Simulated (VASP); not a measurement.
Data:

```yaml
crystal:
  lattice:
    - [0.00000, 3.08475, 3.18015]
    - [3.18015, 0.00000, 3.18015]
    - [3.18015, 3.08475, 0.00000]
  atoms:
    - { symbol: Mg, position: [0.25000, 0.25000, 0.25000] }
    - { symbol: Mg, position: [0.75000, 0.75000, 0.75000] }
    - { symbol: Si, position: [0.00000, 0.00000, 0.00000] }
```

These are PBE GGA, VASP's PBE PAW potentials (set 64) (plane waves; VASP) values and carry that method's errors. Numerical set-up: 480 eV cut-off, 8×8×8 Γ-centred mesh, Gaussian smearing of 0.050 eV, potentials Mg Si.

Q: Give the stress tensor in GPa (positive for a compressed cell).

A: 
```
0.79  0.00  0.00
0.00  3.69  0.00
0.00  0.00  0.79
```
The pressure is its mean diagonal, 1.76 GPa.

The compound is Mg2Si in the antifluorite structure. This cell was strained or had an atom moved on purpose.
